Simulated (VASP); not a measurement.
These are HSE06 screened hybrid, VASP's PBE PAW potentials (set 64) (plane waves; VASP 6.6.1) values and carry that method's errors.

A VASP calculation is set up with these files.

KPOINTS:
```
Regular mesh
0
gamma
4 4 4
0 0 0
```

**POSCAR**
```
K2S
1
    0.0000000000     3.6554140000     3.6554140000
    3.6554140000     0.0000000000     3.6554140000
    3.6554140000     3.6554140000     0.0000000000
K S
2 1
Direct
  0.7500000000   0.7500000000   0.7500000000
  0.2500000000   0.2500000000   0.2500000000
  0.0000000000   0.0000000000   0.0000000000
```

**INCAR**
```
SYSTEM = K2S
PREC = Accurate
ENCUT = 180
EDIFF = 1E-6
NELM = 100
ALGO = Normal
LREAL = .FALSE.
LASPH = .TRUE.
ISMEAR = 0
SIGMA = 0.01
GGA = PE
HFSCREEN = 0.2
AEXX = 0.25
LHFCALC = .TRUE.
PRECFOCK = Fast
ISYM = 3
LWAVE = .FALSE.
LCHARG = .FALSE.
ISIF = 2
```

POTCAR, in this order: K_sv S (PBE.64 set). Program: vasp_std.

What VASP printed:

### OUTCAR
```
 ion  position               nearest neighbor table
   1  0.750  0.750  0.750-   3 3.17   3 3.17   3 3.17   3 3.17   2 3.66   2 3.66   2 3.66   2 3.66
                             2 3.66   2 3.66
   2  0.250  0.250  0.250-   3 3.17   3 3.17   3 3.17   3 3.17   1 3.66   1 3.66   1 3.66   1 3.66
                             1 3.66   1 3.66
   3  0.000  0.000  0.000-   1 3.17   1 3.17   1 3.17   1 3.17   2 3.17   2 3.17   2 3.17   2 3.17
  LATTYP: Found a face centered cubic cell.
 ALAT       =     7.3108280000
 Subroutine PRICEL returns:
 Original cell was already a primitive cell.
 Subroutine GETGRP returns: Found 48 space group operations
The static configuration has the point symmetry O_h .
The dynamic configuration has the point symmetry O_h .
 Subroutine INISYM returns: Found 48 space group operations
 Subroutine IBZKPT returns following result:
 Found      8 irreducible k-points:

 Following reciprocal coordinates:
            Coordinates               Weight
  0.000000  0.000000  0.000000      1.000000
  0.250000  0.000000  0.000000      8.000000
  0.500000  0.000000  0.000000      4.000000
  0.250000  0.250000  0.000000      6.000000
  0.500000  0.250000  0.000000     24.000000
 -0.250000  0.250000  0.000000     12.000000
  0.500000  0.500000  0.000000      3.000000
 -0.250000  0.500000  0.250000      6.000000
 Subroutine IBZKPT_HF returns following result:
   k-points           NKPTS =      8   k-points in BZ     NKDIM =     64   number of bands    NBANDS=     16
   number of dos      NEDOS =    301   number of ions     NIONS =      3
   total plane-waves  NPLWV =  13824
   dimension x,y,z NGX =    24 NGY =   24 NGZ =   24
   dimension x,y,z NGXF=    48 NGYF=   48 NGZF=   48
   ions per type =               2   1
   PREC   = accura    normal or accurate (medium, high low for compatibility)
   ISTART =      0    job   : 0-new  1-cont  2-samecut
   ICHARG =      2    charge: 1-file 2-atom 10-const
   ISPIN  =      1    spin polarized calculation?
   LNONCOLLINEAR =      F non collinear calculations
   LSORBIT =      F    spin-orbit coupling
   INIWAV =      1    electr: 0-lowe 1-rand  2-diag
   ENCUT  =  180.0 eV  13.23 Ry    3.64 a.u.   5.66  5.66  5.66*2*pi/ulx,y,z
   NELM   =    100;   NELMIN=  2; NELMDL= -5     # of ELM steps
   EDIFF  = 0.1E-05   stopping-criterion for ELM
   LREAL  =      F    real-space projection
   NLSPLINE    = F    spline interpolate recip. space projectors
   LMAXMIX     =    2 max onsite mixed and CHGCAR
   VOSKOWN=      0    Vosko Wilk Nusair interpolation
   EDIFFG = 0.1E-04   stopping-criterion for IOM
   NSW    =      0    number of steps for IOM
   NBLOCK =      1;   KBLOCK =      1    inner block; outer block
   IBRION =     -1    ionic relax: 0-MD 1-quasi-New 2-CG
   NFREE  =      0    steps in history (QN), initial steepest desc. (CG)
   ISIF   =      2    stress and relaxation
   ISYM   =      3    0-nonsym 1-usesym 2-fastsym
   TEIN   =    0.0    initial temperature
   TEBEG  =    0.0;   TEEND  =   0.0 temperature during run
   SMASS  =  -3.00    Nose mass-parameter (am)
   PSTRESS=    0.0 pullay stress
   NELECT =      24.0000    total number of electrons
   EFERMI =   0.00;   METHOD = LEGACY
   ISMEAR =     0;   SIGMA  =   0.01  broadening in eV -4-tet -1-fermi 0-gaus
   IALGO  =     38    algorithm
   LDIAG  =      T    sub-space diagonalisation (order eigenvalues)
   IMIX   =      1    mixing-type and parameters
     AMIX     =   0.40;   BMIX     =  1.00
     AMIX_MAG =   1.60;   BMIX_MAG =  1.00
     AMIN     =   0.10
   GGA     = PE    functional components
   VOSKOWN =     0    Vosko Wilk Nusair interpolation
   LHFCALC =     T    Hartree Fock is set to
   NKREDX  =     1    reduce k-point grid by
   AEXX    =    0.2500 exact exchange contribution
   HFSCREEN=    0.2000 screening length (either q_TF or 0.3 A-1)
   HFRCUT  =    0.0000 spherical cutoff for potential kernel
...
```

### OSZICAR
```
       N       E                     dE             d eps       ncg     rms          rms(c)
DAV:   1    -0.467347014167E+03   -0.46735E+03   -0.71780E+03   296   0.599E+02
DAV:   2    -0.540797634535E+03   -0.73451E+02   -0.69931E+02   320   0.171E+02
DAV:   3    -0.547537076849E+03   -0.67394E+01   -0.67304E+01   488   0.364E+01
DAV:   4    -0.547590233909E+03   -0.53157E-01   -0.53156E-01   344   0.376E+00
DAV:   5    -0.126089334401E+02    0.53498E+03   -0.40518E+00   264   0.196E+01    0.948E+00
DAV:   6    -0.109811774605E+02    0.16278E+01   -0.41697E+00   256   0.920E+00    0.727E+00
DAV:   7    -0.109423155990E+02    0.38862E-01   -0.17884E+00   256   0.471E+00    0.600E+00
DAV:   8    -0.109614044402E+02   -0.19089E-01   -0.14623E-01   312   0.146E+00    0.392E+00
DAV:   9    -0.109509337810E+02    0.10471E-01   -0.17556E-02   408   0.655E-01    0.183E+00
DAV:  10    -0.109507657747E+02    0.16801E-03   -0.78934E-03   296   0.409E-01    0.793E-01
DAV:  11    -0.109525579679E+02   -0.17922E-02   -0.15513E-03   256   0.227E-01    0.410E-01
DAV:  12    -0.109540638311E+02   -0.15059E-02   -0.66518E-04   272   0.148E-01    0.270E-01
DAV:  13    -0.109551681597E+02   -0.11043E-02   -0.45411E-04   264   0.106E-01    0.194E-01
DAV:  14    -0.109558990399E+02   -0.73088E-03   -0.24697E-04   272   0.736E-02    0.143E-01
DAV:  15    -0.109563487766E+02   -0.44974E-03   -0.12533E-04   256   0.523E-02    0.105E-01
DAV:  16    -0.109566164920E+02   -0.26772E-03   -0.70417E-05   264   0.369E-02    0.766E-02
DAV:  17    -0.109567734178E+02   -0.15693E-03   -0.40301E-05   256   0.268E-02    0.546E-02
DAV:  18    -0.109568645450E+02   -0.91127E-04   -0.23516E-05   256   0.197E-02    0.386E-02
DAV:  19    -0.109569170871E+02   -0.52542E-04   -0.13602E-05   216   0.145E-02    0.269E-02
DAV:  20    -0.109569472086E+02   -0.30122E-04   -0.78956E-06   192   0.111E-02    0.185E-02
DAV:  21    -0.109569643815E+02   -0.17173E-04   -0.45380E-06   192   0.818E-03    0.127E-02
DAV:  22    -0.109569741568E+02   -0.97752E-05   -0.26134E-06   208   0.606E-03    0.876E-03
DAV:  23    -0.109569796901E+02   -0.55333E-05   -0.14814E-06   192   0.453E-03    0.603E-03
DAV:  24    -0.109569828112E+02   -0.31212E-05   -0.84572E-07   192   0.334E-03    0.417E-03
DAV:  25    -0.109569845657E+02   -0.17544E-05   -0.48049E-07   192   0.248E-03    0.289E-03
DAV:  26    -0.109569855504E+02   -0.98471E-06   -0.27215E-07   192   0.187E-03
   1 F= -.10956986E+02 E0= -.10956986E+02  d E =-.266047E-19
```

File OUTCAR:
```
------------------------ aborting loop because EDIFF is reached ----------------------------------------
  FORCE on cell =-STRESS in cart. coord.  units (eV):
  Direction    XX          YY          ZZ          XY          YZ          ZX
  --------------------------------------------------------------------------------------
  Total       -2.8679488     -2.8679488     -2.8679488     -0.0000000     -0.0000000      0.0000000
  in kB      -47.0372872    -47.0372872    -47.0372872     -0.0000000     -0.0000000      0.0000000
  external PRESSURE =     -47.0372872 kB  Pullay stress =       0.0000000 kB
  volume of cell :       97.69
      direct lattice vectors                 reciprocal lattice vectors
     0.000000000  3.655414000  3.655414000    -0.136783412  0.136783412  0.136783412
     3.655414000  0.000000000  3.655414000     0.136783412 -0.136783412  0.136783412
     3.655414000  3.655414000  0.000000000     0.136783412  0.136783412 -0.136783412
  FREE ENERGIE OF THE ION-ELECTRON SYSTEM (eV)
  ---------------------------------------------------
  free  energy   TOTEN  =       -10.9569855504 eV

  energy  without entropy=      -10.9569855504  energy(sigma->0) =      -10.95698555

  exchange ACFDT corr.  =         0.00000000  see jH, gK, PRB 81, 115126
```
(Selected blocks of OUTCAR.)

File OUTCAR:
```
 val. band max:       -0.8960440925   @ k =   0.5000   0.5000   0.0000

 cond. band min:       2.6060699541   @ k =   0.0000   0.0000   0.0000


 Fermi energy:        -0.8348318314

 k-point     1 :       0.0000    0.0000    0.0000
  band No.  band energies     occupation
      1     -32.4744      2.00000
      2     -32.3763      2.00000
      3     -14.7049      2.00000
      4     -14.7049      2.00000
      5     -14.7042      2.00000
      6     -14.4239      2.00000
      7     -14.4239      2.00000
      8     -14.4231      2.00000
      9     -11.6201      2.00000
     10      -1.1216      2.00000
     11      -1.1216      2.00000
     12      -1.1215      2.00000
     13       2.6061      0.00000
     14       5.8883      0.00000
     15       5.8883      0.00000
     16       8.0631      0.00000

 k-point     2 :       0.2500    0.0000    0.0000
  band No.  band energies     occupation
      1     -32.4594      2.00000
      2     -32.3900      2.00000
      3     -14.6928      2.00000
      4     -14.6723      2.00000
      5     -14.6716      2.00000
      6     -14.5379      2.00000
      7     -14.4707      2.00000
      8     -14.4700      2.00000
      9     -11.4800      2.00000
     10      -1.3939      2.00000
     11      -1.0536      2.00000
     12      -1.0534      2.00000
     13       3.6753      0.00000
     14       5.9489      0.00000
     15       5.9489      0.00000
     16       6.9319      0.00000

 k-point     3 :       0.5000    0.0000    0.0000
  band No.  band energies     occupation
      1     -32.4241      2.00000
      2     -32.4240      2.00000
      3     -14.7234      2.00000
      4     -14.5966      2.00000
      5     -14.5844      2.00000
      6     -14.5836      2.00000
      7     -14.5686      2.00000
      8     -14.5678      2.00000
      9     -11.3532      2.00000
     10      -1.5562      2.00000
     11      -0.9757      2.00000
     12      -0.9756      2.00000
     13       4.9418      0.00000
...
```

At this cut-off the stress carries a Pulay error, which pulls relaxed volumes low.

The structure comes from a computed database's K2S entry; how it stands against other phases isn't given here. The cell was not relaxed at this level. The run is one of a series of settings (ENCUT = 180 against the base run), some of them coarse on purpose.
